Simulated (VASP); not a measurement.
Computed with PBE GGA with D3 dispersion (Becke-Johnson damping), VASP's PBE PAW potentials (set 64) (plane waves; VASP).

VASP ran on this input.

**INCAR**
```
# general
SYSTEM  = WS2 on Au
PREC    = Normal
ENCUT   = 350
LREAL   = Auto
LASPH   = T
SYMPREC = 1E-4

# electronic loop
EDIFF   = 1E-6
NELM    = 100
NELMIN  = 4
ALGO    = Normal
LMAXMIX = 6

# smearing
ISMEAR  = 1
SIGMA   = 0.1

# functional
GGA     = PE
IVDW    = 12

# output
LWAVE   = F
LCHARG  = F
LORBIT  = 11
LVHAR   = T

# other
LDIPOL  = T
IDIPOL  = 3
DIPOL   = 0.5 0.5 0.5
```

### POSCAR
```
WS2 on Au
1
    8.3341170000     0.0000000000     0.0000000000
   -4.1670580000     7.2175570000     0.0000000000
    0.0000000000     0.0000000000    28.1206870000
Au W S
36 7 14
Direct
  0.9999107005   0.9998033948   0.2524109613
  0.2222019770   0.1108376436   0.3453004093
  0.1111110000   0.2222220000   0.4353900705
  0.0009792740   0.0004166109   0.5264423273
  0.9998926943   0.3334222995   0.2524109613
  0.2224953564   0.4446973334   0.3453004093
  0.1113021350   0.5553852850   0.4367708881
  0.9994373369   0.3323537260   0.5264423273
  0.9995375616   0.6664945204   0.2512604156
  0.2215995626   0.7773460474   0.3447788014
  0.1110140115   0.8877595985   0.4367502895
  0.0008331108   0.6674213470   0.5289453612
  0.3332903991   0.0000640592   0.2521421891
  0.5557464848   0.1117334374   0.3447788014
  0.4440821500   0.2220308650   0.4367708881
  0.3346424025   0.0009552504   0.5268776193
  0.3335296052   0.3334403057   0.2524109613
  0.5563658140   0.4448074156   0.3459660490
  0.4455734015   0.5565884129   0.4367502895
  0.3329163891   0.3338956631   0.5264423273
  0.3332689408   0.6665603399   0.2521421891
  0.5559879526   0.7775875152   0.3447788014
  0.4444440000   0.8888890000   0.4352185029
  0.3323777496   0.6670211521   0.5268776193
  0.6667736601   0.0000426009   0.2521421891
  0.8886356666   0.1111310230   0.3453004093
  0.7767455871   0.2223189885   0.4367502895
  0.6663128479   0.9986905975   0.5268776193
  0.6669569588   0.3337954384   0.2512604156
  0.8885255844   0.4448903983   0.3459660490
  0.7777780000   0.5555560000   0.4401491239
  0.6665882362   0.3324998892   0.5289453612
  0.6668394796   0.6663770412   0.2512604156
  0.8884426017   0.7769681860   0.3459660490
  0.7779487150   0.8892508500   0.4367708881
  0.6659126530   0.6667457638   0.5289453612
  0.3491784524   0.2698061801   0.6802634996
  0.4906504673   0.6983931600   0.6805722577
  0.6349408400   0.1255913073   0.6805722577
  0.7777780000   0.5555560000   0.6810555705
  0.9206277277   0.9841545476   0.6802634996
  0.0635268199   0.4127052723   0.6802634996
  0.2077416927   0.8426825327   0.6805722577
  0.3014117859   0.4596598431   0.7366697451
  0.3019521753   0.4606665287   0.6242965425
  0.4444440000   0.8888890000   0.7367601690
  0.4444440000   0.8888890000   0.6244835278
  0.5865591377   0.3163747485   0.7365897691
  0.5879623003   0.3174631898   0.6250772199
  0.7298166108   0.7467748623   0.7365897691
  0.7295018894   0.7453716997   0.6250772199
  0.8736731569   0.1750849427   0.7366697451
  0.8726664713   0.1746186466   0.6242965425
  0.0169582515   0.6035173892   0.7365897691
  0.0158698102   0.6038321106   0.6250772199
  0.1582480573   0.0319212141   0.7366697451
  0.1587143534   0.0313808247   0.6242965425
```

**KPOINTS**
```
Automatic mesh
0
Gamma
4 4 1
0 0 0
```

POTCAR, in this order: Au W S (PBE.64 set). Program: vasp_std. Read from the step before: WAVECAR.

What VASP printed:

OSZICAR:
```
       N       E                     dE             d eps       ncg     rms          rms(c)
DAV:   1    -0.275136700500E+03   -0.27514E+03   -0.20731E-03  3431   0.496E-01    0.215E-01
DAV:   2    -0.275170348243E+03   -0.33648E-01   -0.27523E-02  3783   0.216E+00    0.764E-01
DAV:   3    -0.275133174448E+03    0.37174E-01   -0.26270E-02  3887   0.164E+00    0.502E-02
DAV:   4    -0.275133315679E+03   -0.14123E-03   -0.14534E-03  2815   0.560E-02    0.252E-02
DAV:   5    -0.275133303883E+03    0.11796E-04   -0.45047E-05  3095   0.246E-02    0.108E-02
DAV:   6    -0.275133301753E+03    0.21302E-05   -0.12183E-05  2864   0.155E-02    0.584E-03
DAV:   7    -0.275133302438E+03   -0.68572E-06   -0.48297E-06  2542   0.462E-03
   1 F= -.30394512E+03 E0= -.30393728E+03  d E =-.235090E-01
```

### OUTCAR
```
------------------------ aborting loop because EDIFF is reached ----------------------------------------
 Edisp (eV)  -28.81181
  FORCE on cell =-STRESS in cart. coord.  units (eV):
  Direction    XX          YY          ZZ          XY          YZ          ZX
  --------------------------------------------------------------------------------------
  Total      10.02886    10.02886     3.09962     0.00000    -0.00000    -0.00000
  in kB       9.49919     9.49919     2.93591     0.00000    -0.00000    -0.00000
  external pressure =        7.31 kB  Pullay stress =        0.00 kB
  volume of cell :     1691.51
      direct lattice vectors                 reciprocal lattice vectors
     8.334117000  0.000000000  0.000000000     0.119988716  0.069275510  0.000000000
    -4.167058000  7.217557000  0.000000000     0.000000000  0.138551036  0.000000000
     0.000000000  0.000000000 28.120687000     0.000000000  0.000000000  0.035561009
 POSITION                                       TOTAL-FORCE (eV/Angst)
 -----------------------------------------------------------------------------------
      4.16713      7.21614      7.09797         0.000238     -0.008337      0.021869
      1.38999      0.79998      9.71008        -0.001360      0.001337     -0.003280
      0.00000      1.60390     12.24347        -0.000000     -0.000000     -0.121113
      0.00643      0.00301     14.80392         0.009763     -0.002411     -0.029303
      6.94383      2.40649      7.09797        -0.007339      0.003963      0.021869
      0.00122      3.20963      9.71008        -0.000478     -0.001846     -0.003280
     -1.38672      4.00852     12.28230        -0.010856      0.003742     -0.160780
      6.94449      2.39878     14.80392        -0.006970     -0.007249     -0.029303
      5.55294      4.81046      7.06562         0.013745      0.006747      0.033460
     -1.39241      5.61054      9.69542         0.006903      0.008573      0.007971
     -2.77414      6.40746     12.28172        -0.012341      0.012016     -0.155646
     -2.77424      4.81715     14.87431         0.012286     -0.020877      0.018609
      2.77741      0.00046      7.09041         0.004389     -0.003198      0.016707
      4.16606      0.80644      9.69542         0.003973     -0.010265      0.007971
      2.77582      1.60252     12.28230         0.008668      0.007530     -0.160780
      2.78497      0.00689     14.81616        -0.014902     -0.010992     -0.044202
      1.39021      2.40662      7.09797         0.007101      0.004374      0.021869
      2.78328      3.21042      9.72880        -0.009934     -0.006388      0.022334
      1.39412      4.01721     12.28172        -0.004236     -0.016696     -0.155646
      1.38320      2.40991     14.80392        -0.002793      0.009660     -0.029303
     -0.00009      4.81094      7.09041         0.000575      0.005400      0.016707
      1.39342      5.61228      9.69542        -0.010876      0.001692      0.007971
     -0.00000      6.41561     12.23864        -0.000000     -0.000000     -0.120394
     -0.00944      4.81426     14.81616         0.016970     -0.007409     -0.044202
      5.55679      0.00031      7.09041        -0.004964     -0.002201      0.016707
      6.94290      0.80209      9.71008         0.001838      0.000509     -0.003280
      5.54707      1.60460     12.28172         0.016577      0.004680     -0.155646
      1.39153      7.20811     14.81616        -0.002068      0.018401     -0.044202
      4.16755      2.40919      7.06562        -0.001030     -0.015277      0.033460
      5.55119      3.21102      9.72880         0.010499     -0.005409      0.022334
      4.16706      4.00976     12.37730        -0.000000     -0.000000     -0.224468
      4.16988      2.39984     14.87431        -0.024223     -0.000202      0.018609
      2.78069      4.80961      7.06562        -0.012715      0.008530      0.033460
      4.16671      5.60781      9.72880        -0.000565      0.011797      0.022334
      2.77796      6.41822     12.28230         0.002187     -0.011272     -0.160780
      2.77143      4.81228     14.87431         0.011937      0.021079      0.018609
      1.78580      1.94734     19.12948        -0.085933     -0.079348      0.227792
      1.17889      5.04069     19.13816         0.175439     -0.032095      0.075454
      4.76832      0.90646     19.13816        -0.059925      0.167982      0.075454
      4.16706      4.00976     19.15175        -0.000000     -0.000000     -0.089279
      3.57159      7.10319     19.12948        -0.025750      0.114094      0.227792
     -1.19033      2.97872     19.12948         0.111684     -0.034747      0.227792
     -1.78016      6.08211     19.13816        -0.115514     -0.135887      0.075454
      0.59657      3.31762     20.71566        -0.041056     -0.004212     -0.062628
      0.59688      3.32489     17.55565        -0.026337     -0.002008      0.123707
     -0.00000      6.41561     20.71820        -0.000000     -0.000000      0.076669
     -0.00000      6.41561     17.56091        -0.000000     -0.000000      0.044312
      3.57010      2.28345     20.71341         0.008592      0.002618      0.059340
      3.57726      2.29131     17.57760         0.144774      0.021857     -0.006647
      2.97052      5.38989     20.71341        -0.002028     -0.008750      0.059340
      2.97375      5.37976     17.57760        -0.053458     -0.136307     -0.006647
      6.55171      1.26369     20.71566         0.024176     -0.033449     -0.062628
      6.54526      1.26032     17.55565         0.014907     -0.021804      0.123707
     -2.37356      4.35592     20.71341        -0.006563      0.006131      0.059340
     -2.38394      4.35819     17.57760        -0.091316      0.114450     -0.006647
      1.18584      0.23039     20.71566         0.016880      0.037661     -0.062628
      1.19198      0.22649     17.55565         0.011430      0.023812      0.123707
 -----------------------------------------------------------------------------------
    total drift:                                0.000023     -0.025567      0.000714
  FREE ENERGIE OF THE ION-ELECTRON SYSTEM (eV)
  ---------------------------------------------------
  free  energy   TOTEN  =      -303.9451172103 eV

  energy  without entropy=     -303.9216081791  energy(sigma->0) =     -303.93728087

 total charge

# of ion       s       p       d       tot
------------------------------------------
    1        0.583   0.296   8.752   9.631
    2        0.559   0.343   8.766   9.668
    3        0.560   0.351   8.769   9.680
    4        0.585   0.320   8.763   9.667
    5        0.583   0.296   8.752   9.631
    6        0.559   0.343   8.766   9.668
    7        0.559   0.350   8.769   9.678
    8        0.585   0.320   8.763   9.667
    9        0.585   0.294   8.752   9.630
   10        0.560   0.342   8.766   9.668
   11        0.558   0.350   8.769   9.678
   12        0.577   0.334   8.757   9.668
   13        0.583   0.297   8.752   9.631
   14        0.560   0.342   8.766   9.668
   15        0.559   0.350   8.769   9.678
   16        0.588   0.317   8.762   9.668
   17        0.583   0.296   8.752   9.631
   18        0.561   0.339   8.765   9.666
   19        0.558   0.350   8.769   9.678
   20        0.585   0.320   8.763   9.667
   21        0.583   0.297   8.752   9.631
   22        0.560   0.342   8.766   9.668
   23        0.562   0.349   8.769   9.681
   24        0.588   0.317   8.762   9.668
   25        0.583   0.297   8.752   9.631
   26        0.559   0.343   8.766   9.668
...
```
(Selected blocks of OUTCAR.)

### OUTCAR
```
 val. band max:        2.7862667007   @ k =   0.2500  -0.0000   0.0000

 cond. band min:       2.8007321438   @ k =   0.2500  -0.0000   0.0000


 Fermi energy:         2.7965853131

 k-point     1 :       0.0000    0.0000    0.0000
  band No.  band energies     occupation
      1     -13.1289      2.00000
      2     -11.5815      2.00000
      3     -11.3876      2.00000
      4     -11.3875      2.00000
      5     -11.3513      2.00000
      6     -11.3080      2.00000
      7     -11.3064      2.00000
      8     -11.3062      2.00000
      9     -10.7998      2.00000
     10     -10.7997      2.00000
     11     -10.7933      2.00000
     12     -10.7795      2.00000
     13     -10.7722      2.00000
     14     -10.7720      2.00000
     15      -6.7836      2.00000
     16      -5.9262      2.00000
     17      -5.3090      2.00000
     18      -4.8542      2.00000
     19      -4.7079      2.00000
     20      -4.4611      2.00000
     21      -4.4595      2.00000
     22      -4.4594      2.00000
     23      -4.4565      2.00000
     24      -4.4555      2.00000
     25      -4.4554      2.00000
     26      -4.2176      2.00000
     27      -4.2102      2.00000
     28      -4.2102      2.00000
     29      -4.1987      2.00000
     30      -4.1987      2.00000
     31      -4.1871      2.00000
     32      -4.1059      2.00000
     33      -4.0944      2.00000
     34      -4.0944      2.00000
     35      -4.0842      2.00000
     36      -4.0841      2.00000
     37      -4.0770      2.00000
     38      -3.8838      2.00000
     39      -3.8791      2.00000
     40      -3.8791      2.00000
     41      -3.8594      2.00000
     42      -3.8594      2.00000
     43      -3.8539      2.00000
     44      -3.5124      2.00000
     45      -3.5124      2.00000
     46      -3.5105      2.00000
     47      -3.5008      2.00000
     48      -3.4970      2.00000
     49      -3.4969      2.00000
     50      -3.3864      2.00000
     51      -3.3863      2.00000
...
```

This is a single-point run on a geometry that isn't fully relaxed: forces of up to 0.26 eV/Å remain.  Unless said otherwise, spin-orbit coupling is left out, though it shifts the bands of the heavy elements here.

The cell is a stack of two materials on one in-plane lattice. The gold is compressed in plane to fit the WS2 (Au–Au 2.78 Å, shorter than in bulk gold), so the stress, energies and levels are those of a strained slab.
